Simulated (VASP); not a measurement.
# CsK (Pm-3m) in VASP: notebook

The runs below take CsK through relaxation of cell and atoms, with PBEsol.

All numbers are computed with VASP 6.6.1; they aren't measurements. Logs are shortened: lines on timing, memory, paths and dates and some standing lists are left out, and cuts for length are marked.

## Step 1: The cell of the first run

The structure is cubic, space group Pm-3m (No. 221). Conventional cell: a = 5.645 Å, b = 5.645 Å, c = 5.645 Å, α = 90.00°, β = 90.00°, γ = 90.00°.

## Step 2: Relaxation of cell and atoms, PBEsol

Contents of INCAR:

```
ALGO     = Normal         # electronic algorithm
EDIFF    = 1E-6           # SCF threshold, eV
EDIFFG   = -0.02          # ionic threshold
ENCUT    = 600            # plane-wave cutoff, eV
GGA      = PS             # functional
IBRION   = 2              # ionic algorithm
ISIF     = 3              # what is computed and relaxed
ISMEAR   = -1             # smearing method
LASPH    = True           # aspherical terms in the spheres
LCHARG   = False          # write CHGCAR
LREAL    = False          # projectors in reciprocal space
LWAVE    = False          # write WAVECAR
NELM     = 60             # most SCF steps
NSW      = 60             # ionic steps
PREC     = Accurate       # precision mode
SIGMA    = 0.05           # smearing width, eV
```

Contents of KPOINTS:

```
k-points
0
Gamma
  8 8 8
```

Contents of POSCAR:

```
CsK
1.0
    5.6450000000      0.0000000000      0.0000000000
    0.0000000000      5.6450000000      0.0000000000
    0.0000000000      0.0000000000      5.6450000000
Cs K
1 1
Direct
    0.0000000000      0.0000000000      0.0000000000
    0.5000000000      0.5000000000      0.5000000000
```

Potentials or basis: VASP PAW PBE potentials, release 64 (Cs_sv, K_sv).

On the command line:

```
cat potpaw_PBE.64/Cs_sv/POTCAR potpaw_PBE.64/K_sv/POTCAR > POTCAR
mpirun -np 1 vasp_std > vasp.out
```

OUTCAR:

```text
EDIFF = 1E-6
   EDIFFG = -0.02
   ENCUT = 600
   GGA = PS
   IBRION = 2
   ISIF = 3
   ISMEAR = -1
   LASPH = True
   LREAL = False
   NELM = 60
   NSW = 60
   PREC = Accurate

 ion  position               nearest neighbor table
   1  0.000  0.000  0.000-
   2  0.500  0.500  0.500-

  LATTYP: Found a simple cubic cell.
 ALAT       =     5.6450000000

  Lattice vectors:

 A1 = (   5.6450000000,   0.0000000000,   0.0000000000)
 A2 = (   0.0000000000,   5.6450000000,   0.0000000000)
 A3 = (   0.0000000000,   0.0000000000,   5.6450000000)

Analysis of symmetry for initial positions (statically):
=====================================================================
 Subroutine PRICEL returns:
 Original cell was already a primitive cell.

 Routine SETGRP: Setting up the symmetry group for a
 simple cubic supercell.

 Subroutine GETGRP returns: Found 48 space group operations
 (whereof 48 operations were pure point group operations)
 out of a pool of 48 trial point group operations.

The static configuration has the point symmetry O_h .

Analysis of symmetry for dynamics (positions and initial velocities):
=====================================================================
 Subroutine PRICEL returns:
 Original cell was already a primitive cell.

 Routine SETGRP: Setting up the symmetry group for a
 simple cubic supercell.

 Subroutine GETGRP returns: Found 48 space group operations
 (whereof 48 operations were pure point group operations)
 out of a pool of 48 trial point group operations.

The dynamic configuration has the point symmetry O_h .

 Subroutine INISYM returns: Found 48 space group operations
 (whereof 48 operations are pure point group operations),
 and found     1 'primitive' translations

----------------------------------------------------------------------------------------

                                     Primitive cell

  volume of cell :     179.8837

  direct lattice vectors                    reciprocal lattice vectors
     5.645000000  0.000000000  0.000000000     0.177147919  0.000000000  0.000000000
     0.000000000  5.645000000  0.000000000     0.000000000  0.177147919  0.000000000
     0.000000000  0.000000000  5.645000000     0.000000000  0.000000000  0.177147919

  length of vectors
     5.645000000  5.645000000  5.645000000     0.177147919  0.177147919  0.177147919

  position of ions in fractional coordinates (direct lattice)
[... 99 lines left out ...]
     AMIX_MAG =   1.60;   BMIX_MAG =  1.00
  volume/ion in A,a.u.               =      89.94       606.96
  Fermi-wavevector in a.u.,A,eV,Ry     =   0.760038  1.436263  7.859502  0.577657
  Thomas-Fermi vector in A             =   1.858966
   LORBIT       =      0    0 simple, 1 ext, 2 COOP (PROOUT), +10 PAW based schemes
   GGA     = PS    functional components
   LHFCALC =     F    Hartree Fock is set to
   AEXX    =    0.0000 exact exchange contribution
   IVDW    =     0    specifies the selected vdW correction
   LEPSILON=     F    determine dielectric tensor
   LRPA    =     F    only Hartree local field effects (RPA)
 conjugate gradient relaxation of ions
 non-spin polarized calculation
  energy-cutoff  :      600.00
  volume of cell :      179.88
 maximum number of plane-waves:      6031
 NGX is ok and might be reduce to    48
   NGX = 23   NGY = 23   NGZ = 23

--------------------------------------- Ionic step        1  -------------------------------------------

 number of electron      17.9999996 magnetization

 Free energy of the ion-electron system (eV)
  ---------------------------------------------------
  ext. energy  EPLUGINS =         0.00000000
  ---------------------------------------------------
  free energy    TOTEN  =        -2.07581230 eV

  energy without entropy =       -2.06400973  energy(sigma->0) =       -2.06991102

------------------------ aborting loop because EDIFF is reached ----------------------------------------

  FORCE on cell =-STRESS in cart. coord.  units (eV):
  Direction    XX          YY          ZZ          XY          YZ          ZX
  --------------------------------------------------------------------------------------
  -------------------------------------------------------------------------------------
  Total       -0.0587299     -0.0587299     -0.0587299     -0.0000000      0.0000000     -0.0000000
  in kB       -0.5230915     -0.5230915     -0.5230915     -0.0000000      0.0000000     -0.0000000
  external PRESSURE =      -0.5230915 kB  Pullay stress =       0.0000000 kB
[... 59 lines left out ...]
--------------------------------------- Ionic step        3  -------------------------------------------

 number of electron      17.9999996 magnetization

 Free energy of the ion-electron system (eV)
  ---------------------------------------------------
  ext. energy  EPLUGINS =         0.00000000
  ---------------------------------------------------
  free energy    TOTEN  =        -2.07635104 eV

  energy without entropy =       -2.06474063  energy(sigma->0) =       -2.07054583

 E-fermi :   0.2735     XC(G=0):  -5.7366

 val. band max:        0.1941236563   @ k =   0.5000   0.5000   0.0000
 cond. band min:       0.2745002812   @ k =   0.5000   0.5000   0.1250
 fundamental gap:      0.0803766248
 Fermi energy:         0.2734949181

 k-point     1 :       0.0000    0.0000    0.0000
  band No.  band energies     occupation
      1     -31.7821      2.00000
      2     -23.3867      2.00000
      3     -15.3230      2.00000
      4     -15.3230      2.00000
      5     -15.3230      2.00000
      6     -10.1571      2.00000
      7     -10.1571      2.00000
      8     -10.1571      2.00000
      9      -1.6518      2.00000
     10       1.2864      0.00000
     11       1.2864      0.00000
     12       3.5813      0.00000
     13       3.5920      0.00000
[... 354 lines left out ...]
  band No.  band energies     occupation
      1     -31.7819      2.00000
      2     -23.3839      2.00000
      3     -15.3278      2.00000
      4     -15.3270      2.00000
      5     -15.3229      2.00000
      6     -10.2092      2.00000
      7     -10.1999      2.00000
      8     -10.1565      2.00000
      9       0.1872      1.69757
     10       0.5315      0.01142
     11       1.2835      0.00000
     12       1.5087      0.00000
     13       2.4722      0.00000

 [... further k-points ...]

------------------------ aborting loop because EDIFF is reached ----------------------------------------

  FORCE on cell =-STRESS in cart. coord.  units (eV):
  Direction    XX          YY          ZZ          XY          YZ          ZX
  --------------------------------------------------------------------------------------
  -------------------------------------------------------------------------------------
  Total       -0.0069866     -0.0069866     -0.0069866     -0.0000000      0.0000000     -0.0000000
  in kB       -0.0632973     -0.0632973     -0.0632973     -0.0000000      0.0000000     -0.0000000
  external PRESSURE =      -0.0632973 kB  Pullay stress =       0.0000000 kB
[... 17 lines left out ...]
  FREE ENERGIE OF THE ION-ELECTRON SYSTEM (eV)
  ---------------------------------------------------
  free  energy   TOTEN  =        -2.0763510419 eV

  energy  without entropy=       -2.0647406256  energy(sigma->0) =       -2.07054583

 reached required accuracy - stopping structural energy minimisation
```

Run time: 7.5 min. Hardware: 1 thread of Intel Xeon 8259CL, shared host; peak memory 0.4 GiB.

What came out:

| Item | Value |
| --- | --- |
| Free energy | -2.0764 eV |
| Relaxed volume | 88.42 Å³/atom |
| Relaxed cell | a = 5.613 Å, b = 5.613 Å, c = 5.613 Å, α = 90.00°, β = 90.00°, γ = 90.00° |
| Space group after relaxing (to 0.1 Å) | Pm-3m (No. 221) |
| Energy gained by relaxing | 0.3 meV/atom |
| Ionic steps | 3 |
| Pressure after relaxing | 0.0 GPa |
| Band gap on the k mesh | zero (bands 9 and 10 overlap by 1.21 eV) |

The path:
```csv
step,energy change (eV),largest force (eV/Å),pressure (GPa),volume (Å³)
1,0.0000,0.0000,-0.05,179.88
2,-0.0002,0.0000,-0.04,179.12
3,-0.0005,0.0000,-0.01,176.84
```

Final structure:
```xyz
2
Lattice="5.6130 0.0000 0.0000 0.0000 5.6130 0.0000 0.0000 0.0000 5.6130" Properties=species:S:1:pos:R:3 pbc="T T T"
Cs    0.0000    0.0000    0.0000
K     2.8065    2.8065    2.8065
```

Levels at points of the mesh, in eV from the Fermi level:
```
           k point  band 7  band 8  band 9  band 10  band 11  band 12
(0.00, 0.00, 0.00)  -10.43  -10.43   -1.93     1.01     1.01     3.31
(0.50, 0.00, 0.00)  -10.43  -10.43   -0.59    -0.47     1.76     2.37
(0.50, 0.50, 0.00)  -10.48  -10.42   -0.08     0.47     0.89     0.89
(0.50, 0.50, 0.50)  -10.48  -10.48    0.74     0.74     0.74     1.86
```

Caveat: the PAW data sets were made with another functional, which shifts forces and pressure a little; spin-orbit coupling is left out, which moves the levels of the heavy elements.

## Step 3: Relaxation of cell and atoms, PBEsol

Contents of INCAR:

```
SYSTEM = CsK
ALGO     = Normal         ! electronic algorithm
EDIFF    = 1E-7           ! SCF threshold, eV
EDIFFG   = -0.02          ! ionic threshold
ENCUT    = 600            ! plane-wave cutoff, eV
GGA      = PS             ! functional
IBRION   = 2              ! ionic algorithm
ISIF     = 3              ! what is computed and relaxed
ISMEAR   = -1             ! smearing method
LASPH    = .TRUE.         ! aspherical terms in the spheres
LCHARG   = .FALSE.        ! write CHGCAR
LREAL    = .FALSE.        ! projectors in reciprocal space
LWAVE    = .FALSE.        ! write WAVECAR
NELM     = 80             ! most SCF steps
NSW      = 60             ! ionic steps
PREC     = Accurate       ! precision mode
SIGMA    = 0.05           ! smearing width, eV
```

Contents of KPOINTS:

```
k-points
0
G
  8 8 8
  0 0 0
```

POSCAR is that of step 2.

Potentials or basis: VASP PAW PBE potentials, release 64 (Cs_sv, K_sv).

On the command line:

```
cat potpaw_PBE.64/Cs_sv/POTCAR potpaw_PBE.64/K_sv/POTCAR > POTCAR
mpirun -np 1 vasp_std > vasp.out
```

Run time: 9.8 min. Hardware: 1 thread of Intel Xeon 8259CL, shared host; peak memory 0.4 GiB.

The run converged. Its results:

```yaml
Free_energy: -2.0763 eV
Relaxed_volume: 88.55 Å³/atom
Relaxed_cell: a = 5.616 Å, b = 5.616 Å, c = 5.616 Å, α = 90.00°, β = 90.00°, γ = 90.00°
Space_group_after_relaxing_to_0.1_Å: Pm-3m (No. 221)
Energy_gained_by_relaxing: 0.3 meV/atom
Ionic_steps: 3
Pressure_after_relaxing: 0.0 GPa
Band_gap_on_the_k_mesh: zero (bands 9 and 10 overlap by 1.21 eV)
```

Step by step:
```
step  energy change (eV)  largest force (eV/Å)  pressure (GPa)  volume (Å³)
   1              0.0000                0.0000           -0.05       179.88
   2             -0.0002                0.0000           -0.04       179.15
   3             -0.0005                0.0000           -0.01       177.09
```

Final structure:
```
Cs K
1.0
     5.61566    0.00000    0.00000
     0.00000    5.61566    0.00000
     0.00000    0.00000    5.61566
Cs K
1 1
Direct
  0.00000 0.00000 0.00000
  0.50000 0.50000 0.50000
```

Levels at points of the mesh, in eV from the Fermi level:
```
           k point  band 5  band 6  band 7  band 8  band 9  band 10  band 11  band 12  band 13
(0.00, 0.00, 0.00)  -15.60  -10.43  -10.43  -10.43   -1.92     1.01     1.01     3.31     3.31
(0.50, 0.00, 0.00)  -15.60  -10.49  -10.43  -10.43   -0.59    -0.47     1.76     2.37     2.37
(0.50, 0.50, 0.00)  -15.60  -10.48  -10.48  -10.42   -0.08     0.47     0.89     0.89     2.29
(0.50, 0.50, 0.50)  -15.60  -10.48  -10.48  -10.48    0.74     0.74     0.74     1.85     1.85
```

Caveat: the PAW data sets were made with another functional, which shifts forces and pressure a little; spin-orbit coupling is left out, which moves the levels of the heavy elements.

The gap in the log of VASP goes by the Fermi energy; the results here count the filled bands.